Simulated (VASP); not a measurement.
The cell holds one PbI2 (1T layered) monolayer, with vacuum along c. Ionisation potential and electron affinity count from the cell's own band edges, surface states included.

Data:

```xyz
3
Lattice="4.5816 0.0000 0.0000 -2.2908 3.9678 0.0000 0.0000 0.0000 20.1042" Properties=species:S:1:pos:R:3 pbc="T T T"
I      2.2908     1.3226     8.1397
I      0.0000     2.6452    11.9645
Pb     0.0000     0.0000    10.0521
```

Level of theory: optB88-vdW, VASP's PBE PAW potentials (set 64) (plane waves; VASP), without spin–orbit coupling, which would lower the Pb 6p conduction band edge markedly. Numerical set-up: 400 eV cut-off, 12×12×1 Γ-centred mesh, Gaussian smearing of 0.050 eV, potentials I Pb_d.

Question: Predict its energy to cut it from the bulk, per area, ionisation potential, electron affinity.

Answer: 
The energy to cut it from the bulk, per area is 14.6 meV/Å². The ionisation potential is 6.62 eV and the electron affinity comes out as 4.04 eV.

The cell is a sheet with vacuum, built from PbI2 (1T layered).
